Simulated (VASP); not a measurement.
Consider the following.

```
CELL_PARAMETERS angstrom
      0.00000     2.02500     2.02500
      2.02500     0.00000     2.02500
      2.02500     2.02500     0.00000
ATOMIC_POSITIONS crystal
  Al 0.00000 0.00000 0.00000
```

Calculation: optB88-vdW, VASP's PBE PAW potentials (set 64) (plane waves; VASP). Run with 520 eV cut-off, 17×17×17 Γ-centred mesh, tetrahedra with Blöchl corrections, potentials Al.

Question: The job: Al (fcc), 1 atom, optB88-vdW, static run, 520 eV, 17×17×17 Γ-centred mesh. Roughly how much core time does it take on a busy server core?

Answer: About 40 core-seconds (one run on a shared machine, a rough figure). It had 165 irreducible k-points, 5 bands, up to 459 plane waves and 12 electronic steps.

The compound is Al in the fcc structure. The cell was not relaxed at this level.
